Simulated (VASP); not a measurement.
# ErTlS2 (P1) in VASP: single point with PBE

Aim: the single point of ErTlS2 with PBE.

Everything below comes from runs of VASP 6.6.1. Logs are shortened: lines on timing, memory, paths and dates and some standing lists are left out, and cuts for length are marked.

### 1 The cell of the first run

The typed cell holds 4 atoms: a = 4.068 Å, b = 4.014 Å, c = 8.283 Å, α = 105.31°, β = 106.78°, γ = 59.54°.

### 2 Single point, PBE, collinear spin, ferromagnetic start

Input file INCAR:

```
PREC = Accurate ; ENCUT = 520
EDIFF = 1E-6 ; ISMEAR = 1
SIGMA = 0.0676 ; LREAL = F
LASPH = T ; NELM = 150
ALGO = Normal ; ISIF = 2
LWAVE = F ; LCHARG = F
ISPIN = 2 ; MAGMOM = 3.04 0.1 0.04 0.01
LORBIT = 11 ; LMAXMIX = 6
GGA = PE ; NBANDS = 36
```

Input file KPOINTS:

```
Automatic mesh
0
Gamma
  5 5 3
  0 0 0.5
```

Input file POSCAR:

```
ErTlS2
1.0
    2.0328120000      3.5222270000     -0.0934660000
   -1.9802040000      3.4918540000     -0.0415090000
   -0.1156520000     -2.4851870000      7.9002000000
Er S Tl
1 2 1
Direct
    0.0485490000      0.0161970000      0.0184080000
    0.3137330000      0.3047910000      0.8131650000
    0.7401130000      0.8185590000      0.1985220000
    0.4054340000      0.5051470000      0.4765420000
```

Potentials or basis: VASP PAW PBE potentials, release 64 (Er, S, Tl_d).

Started as:

```console
cat potpaw_PBE.64/Er/POTCAR potpaw_PBE.64/S/POTCAR potpaw_PBE.64/Tl_d/POTCAR > POTCAR
mpirun -np 1 vasp_std > vasp.out
```

OUTCAR:

```text
PREC = Accurate
   ENCUT = 520
   EDIFF = 1E-6
   ISMEAR = 1
   LREAL = F
   LASPH = T
   NELM = 150
   ISIF = 2
   ISPIN = 2
   LORBIT = 11
   GGA = PE

 ion  position               nearest neighbor table
   1  0.049  0.016  0.018-   3 2.59   3 2.67   2 2.75   2 2.79   3 2.94   2 2.96
   2  0.314  0.305  0.813-   1 2.75   1 2.79   1 2.96   4 3.26
   3  0.740  0.819  0.199-   1 2.59   1 2.67   1 2.94   4 2.95   4 3.07
   4  0.405  0.505  0.477-   3 2.95   3 3.07   2 3.26

  LATTYP: Found a triclinic cell.
 ALAT       =     4.0134672623
 B/A-ratio  =     1.0002500250
 C/A-ratio  =     2.0195281209
 COS(alpha) =     0.0153425909
 COS(beta)  =     0.2250042458
 COS(gamma) =     0.4864946269

  Lattice vectors:

 A1 = (  -4.0130160000,  -0.0303730000,   0.0519570000)
 A2 = (  -1.9802040000,   3.4918540000,  -0.0415090000)
 A3 = (  -1.9171600000,  -1.0370400000,  -7.8067340000)

Analysis of symmetry for initial positions (statically):
=====================================================================
 Subroutine PRICEL returns:
 Original cell was already a primitive cell.

 Routine SETGRP: Setting up the symmetry group for a
 triclinic supercell.

 Subroutine GETGRP returns: Found  1 space group operations
 (whereof  1 operations were pure point group operations)
 out of a pool of  2 trial point group operations.

The static configuration has the point symmetry C_1 .

Analysis of symmetry for dynamics (positions and initial velocities):
=====================================================================
 Subroutine PRICEL returns:
 Original cell was already a primitive cell.

 Routine SETGRP: Setting up the symmetry group for a
 triclinic supercell.

 Subroutine GETGRP returns: Found  1 space group operations
 (whereof  1 operations were pure point group operations)
 out of a pool of  2 trial point group operations.

The dynamic configuration has the point symmetry C_1 .

Analysis of structural, dynamic, and magnetic symmetry:
=====================================================================
 Subroutine PRICEL returns:
 Original cell was already a primitive cell.

 Routine SETGRP: Setting up the symmetry group for a
 triclinic supercell.

 Subroutine GETGRP returns: Found  1 space group operations
 (whereof  1 operations were pure point group operations)
 out of a pool of  2 trial point group operations.

The overall configuration has the point symmetry C_1 .

 Subroutine INISYM returns: Found  1 space group operations
 (whereof  1 operations are pure point group operations),
 and found     1 'primitive' translations

----------------------------------------------------------------------------------------

                                     Primitive cell

  volume of cell :     110.4891

  direct lattice vectors                    reciprocal lattice vectors
     2.032812000  3.522227000 -0.093466000     0.248741164  0.141632145  0.048194954
    -1.980204000  3.491854000 -0.041509000    -0.249744249  0.145252444  0.042036412
    -0.115652000 -2.485187000  7.900200000     0.001630618  0.002438808  0.127370127

  length of vectors
     4.067818034  4.014470729  8.282674076     0.290266404  0.291954658  0.127403909

  position of ions in fractional coordinates (direct lattice)
     0.048549000  0.016197000  0.018408000
     0.313733000  0.304791000  0.813165000
     0.740113000  0.818559000  0.198522000
     0.405434000  0.505147000  0.476542000

  ion indices of the primitive-cell ions
   primitive index   ion index
                 1           1
                 2           2
                 3           3
                 4           4

----------------------------------------------------------------------------------------

 KPOINTS: Automatic mesh

Automatic generation of k-mesh.
 Grid dimensions read from file:
 generate k-points for:    5    5    3

 Generating k-lattice:

  Cartesian coordinates                     Fractional coordinates (reciprocal lattice)
     0.049748233  0.028326429  0.009638991     0.200000000  0.000000000  0.000000000
    -0.049948850  0.029050489  0.008407282     0.000000000  0.200000000 -0.000000000
     0.000543539  0.000812936  0.042456709     0.000000000  0.000000000  0.333333333

  Length of vectors
     0.058053281  0.058390932  0.042467970

  Shift w.r.t. Gamma in fractional coordinates (k-lattice)
     0.000000000  0.000000000  0.500000000

 Subroutine IBZKPT returns following result:
 ===========================================

 Found     38 irreducible k-points:

 Following reciprocal coordinates:
            Coordinates               Weight
  0.000000 -0.000000  0.166667      2.000000
  0.200000 -0.000000  0.166667      2.000000
  0.400000 -0.000000  0.166667      2.000000
 -0.400000  0.000000  0.166667      2.000000
 -0.200000 -0.000000  0.166667      2.000000
 -0.000000  0.200000  0.166667      2.000000
[... 16 lines left out ...]
  0.400000 -0.200000  0.166667      2.000000
 -0.400000 -0.200000  0.166667      2.000000
 [... further k-points ...]
   k-points           NKPTS =     38   k-points in BZ     NKDIM =     38   number of bands    NBANDS=     36
   number of dos      NEDOS =    301   number of ions     NIONS =      4
   total plane-waves  NPLWV =  57600
   dimension x,y,z NGX =    30 NGY =   30 NGZ =   64
   dimension x,y,z NGXF=    60 NGYF=   60 NGZF=  128
   ions per type =               1   2   1
   NGX,Y,Z   is equivalent  to a cutoff of  12.26, 12.42, 12.85 a.u.
   NGXF,Y,Z  is equivalent  to a cutoff of  24.52, 24.85, 25.69 a.u.
 SYSTEM =  unknown system
   PREC   = accura    normal or accurate (medium, high low for compatibility)
   ISTART =      0    job   : 0-new  1-cont  2-samecut
   ICHARG =      2    charge: 1-file 2-atom 10-const
   ISPIN  =      2    spin polarized calculation?
   LNONCOLLINEAR =      F non collinear calculations
   LSORBIT =      F    spin-orbit coupling
   LASPH  =      T    aspherical Exc in radial PAW
   ENCUT  =  520.0 eV  38.22 Ry    6.18 a.u.   7.56  7.46 15.40*2*pi/ulx,y,z
   NELM   =    150;   NELMIN=  2; NELMDL= -5     # of ELM steps
   EDIFF  = 0.1E-05   stopping-criterion for ELM
   LREAL  =      F    real-space projection
[... 7 lines left out ...]
   TEBEG  =    0.0;   TEEND  =   0.0 temperature during run
   PSTRESS=    0.0 pullay stress
   NELECT =      47.0000    total number of electrons
   NUPDOWN=      -1.0000    fix difference up-down
   EMIN   =  10.00;   EMAX   =-10.00  energy-range for DOS
   EFERMI =   0.00;   METHOD = LEGACY
   ISMEAR =     1;   SIGMA  =   0.07  broadening in eV -4-tet -1-fermi 0-gaus
   EFERMI_NEDOS =   21; number of points for ismear=-14 and -15
   IALGO  =     38    algorithm
   IMIX   =      4    mixing-type and parameters
     AMIX     =   0.40;   BMIX     =  1.00
     AMIX_MAG =   1.60;   BMIX_MAG =  1.00
  volume/ion in A,a.u.               =      27.62       186.40
  Fermi-wavevector in a.u.,A,eV,Ry     =   1.231216  2.326661 20.624979  1.515893
  Thomas-Fermi vector in A             =   2.366034
   LORBIT       =     11    0 simple, 1 ext, 2 COOP (PROOUT), +10 PAW based schemes
   GGA     = PE    functional components
   LHFCALC =     F    Hartree Fock is set to
   AEXX    =    0.0000 exact exchange contribution
   IVDW    =     0    specifies the selected vdW correction
   LEPSILON=     F    determine dielectric tensor
   LRPA    =     F    only Hartree local field effects (RPA)
 spin polarized calculation
 Methfessel and Paxton  Order N= 1 SIGMA  =   0.07
  energy-cutoff  :      520.00
  volume of cell :      110.49
 maximum number of plane-waves:      3000
 NGX is ok and might be reduce to    30
   NGX = 15   NGY = 15   NGZ = 31

 number of electron      46.9999995 magnetization       2.9733511

 Free energy of the ion-electron system (eV)
  ---------------------------------------------------
  ext. energy  EPLUGINS =         0.00000000
  ---------------------------------------------------
  free energy    TOTEN  =       -20.87063612 eV

  energy without entropy =      -20.87363367  energy(sigma->0) =      -20.87163531

 E-fermi :   2.8370     XC(G=0):  -9.2623

 val. band max:        2.6891127123   @ k =   0.2000   0.2000   0.1667
 cond. band min:       2.8697439819   @ k =   0.4000  -0.0000   0.5000
 fundamental gap:      0.1806312695
 Fermi energy:         2.8370335597

 spin component 1

 k-point     1 :       0.0000   -0.0000    0.1667
  band No.  band energies     occupation
      1     -46.5840      1.00000
      2     -20.5158      1.00000
      3     -20.4219      1.00000
      4     -20.3941      1.00000
      5      -9.4421      1.00000
      6      -8.2139      1.00000
[... 27 lines left out ...]
     34       9.8955      0.00000
     35      10.4978      0.00000
[... 843 lines left out ...]
      5      -9.0703      1.00000
      6      -8.1274      1.00000
[... 27 lines left out ...]
     34      10.3824      0.00000
     35      11.0575      0.00000

 [... further k-points ...]

 spin component 2

 k-point     1 :       0.0000   -0.0000    0.1667
  band No.  band energies     occupation
      1     -45.3447      1.00000
      2     -19.6710      1.00000
      3     -19.5574      1.00000
      4     -19.5173      1.00000
      5      -9.3716      1.00000
      6      -8.1084      1.00000
[... 27 lines left out ...]
     34       9.9868      0.00000
     35      10.6237      0.00000
[... 843 lines left out ...]
      5      -9.0002      1.00000
      6      -8.0389      1.00000
[... 27 lines left out ...]
     34      10.5665      0.00000
     35      11.2009      0.00000

 [... further k-points ...]

 [bands above 35 left out]

------------------------ aborting loop because EDIFF is reached ----------------------------------------

  FORCE on cell =-STRESS in cart. coord.  units (eV):
  Direction    XX          YY          ZZ          XY          YZ          ZX
  --------------------------------------------------------------------------------------
  -------------------------------------------------------------------------------------
  Total        0.3751250     -0.2158500     -1.0768055      0.6111473      0.6536111      1.3611981
  in kB        5.4396025     -3.1299921    -15.6145126      8.8621088      9.4778660     19.7384236
  external PRESSURE =      -4.4349674 kB  Pullay stress =       0.0000000 kB

 VOLUME and BASIS-vectors are now :
 -----------------------------------------------------------------------------
  energy-cutoff  :      520.00
  volume of cell :      110.49
      direct lattice vectors                 reciprocal lattice vectors
     2.032812000  3.522227000 -0.093466000     0.248741164  0.141632145  0.048194954
    -1.980204000  3.491854000 -0.041509000    -0.249744249  0.145252444  0.042036412
    -0.115652000 -2.485187000  7.900200000     0.001630618  0.002438808  0.127370127

 POSITION                                       TOTAL-FORCE (eV/Angst)
 -----------------------------------------------------------------------------------
      0.06449      0.18181      0.14022        -0.641511      0.151461     -1.622729
     -0.05983      0.14846      6.38219        -0.108836     -0.218711      0.568826
     -0.13936      4.97177      1.46521         0.646985     -0.161517      0.368826
     -0.23124      2.00763      3.70591         0.103362      0.228767      0.685078
 -----------------------------------------------------------------------------------
    total drift:                                0.000141      0.000506     -0.001618

  FREE ENERGIE OF THE ION-ELECTRON SYSTEM (eV)
  ---------------------------------------------------
  free  energy   TOTEN  =       -20.8706361248 eV

  energy  without entropy=      -20.8736336738  energy(sigma->0) =      -20.87163531

 total charge

# of ion       s       p       d       f       tot
--------------------------------------------------
    1        2.073   5.799   0.440  11.158  19.470
    2        1.334   2.375   0.000   0.000   3.708
    3        1.334   2.437   0.000   0.000   3.771
    4        1.288   0.173   9.666   0.000  11.128
--------------------------------------------------
tot          6.029  10.784  10.106  11.158  38.077

 magnetization (x)

# of ion       s       p       d       f       tot
--------------------------------------------------
    1        0.001  -0.019   0.023   2.731   2.736
    2        0.002   0.072   0.000   0.000   0.074
    3        0.001   0.035   0.000   0.000   0.036
    4        0.004   0.001   0.001   0.000   0.006
--------------------------------------------------
tot          0.008   0.088   0.024   2.731   2.852
```

Wall time 17 min (1 thread of Intel Xeon 6975P-C (Granite Rapids), shared host); peak memory 0.47 GiB.

Results:

| Property | Result |
| --- | --- |
| Free energy | -20.8706 eV |
| Pressure | -0.4 GPa |
| Largest force | 1.751 eV/Å |
| Band gap on the k mesh | zero (filled and empty bands overlap) |
| Net moment | 2.97 μB per cell |
| Site moments | Er +2.74; S +0.07, +0.04; Tl +0.01 μB |
| Valence electrons inside the program's atomic spheres | Er 19.47; S 3.71, 3.77; Tl 11.13 |

Forces in eV/Å, atoms in the order of the input:
```
Er  -0.642  0.151 -1.623
S   -0.109 -0.219  0.569
S    0.647 -0.162  0.369
Tl   0.103  0.229  0.685
```

Caveat: the k points lie up to 0.37 Å⁻¹ apart; the magnetic or orbital state may not be the lowest; spin-orbit coupling is left out, which moves the levels of the heavy elements; semilocal functionals describe open f shells poorly, which spoils levels, moments and volumes; forces of over 1 eV/Å act on the atoms, so gaps and moduli don't describe the material at rest. With open d or f shells a metallic result of PBE can be an artefact of self-interaction; +U or a hybrid may open a gap.

The gap in the log of VASP goes by the Fermi energy; the results here count the filled bands.